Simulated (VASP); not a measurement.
A run of VASP 6.6.1:

Contents of INCAR:

```
SYSTEM = Cu5C2
PREC = Accurate
ENCUT = 520
EDIFF = 1E-6
ISMEAR = -1
SIGMA = 0.05
LREAL = .FALSE.
LASPH = .TRUE.
NELM = 100
ALGO = Fast
ISIF = 2
LWAVE = .FALSE.
LCHARG = .FALSE.
GGA = CA
NBANDS = 40
```

Contents of KPOINTS:

```
regular mesh
0
G
  12 12 1
  0 0 0
```

The input POSCAR:

```
Cu5C2
1.0
    2.5560000000      0.0000000000      0.0000000000
   -1.2780000000      2.2135609321      0.0000000000
    0.0000000000      0.0000000000     29.3480000000
Cu C
5 2
Direct
    0.0000000000      0.0000000000      0.2214801690
    0.3333333333      0.6666666667      0.2925923402
    0.6666666667      0.3333333333      0.3637045114
    0.0000000000      0.0000000000      0.4348166826
    0.3333333333      0.6666666667      0.5059288538
    0.3333333333      0.6666666667      0.7785198310
    0.6666666667      0.3333333333      0.7785198310
```

Potentials or basis: VASP PAW LDA potentials, release 64 (Cu, C).

Run with:

```sh
$ cat potpaw_LDA.64/Cu/POTCAR potpaw_LDA.64/C/POTCAR > POTCAR
$ mpirun -np 1 vasp_std > vasp.out
```

Hardware: 1 thread of Intel(R) Xeon(R) Platinum 8259CL CPU @ 2.50GHz (Skylake/Cascade Lake), on a shared host.

Q: How long does it take, and how much memory?

A: Wall time 4.8 min on 1 thread of Intel(R) Xeon(R) Platinum 8259CL CPU @ 2.50GHz (Skylake/Cascade Lake), with other jobs on the host, peak memory 0.27 GiB. Counts: scf iterations 29, k points 19.
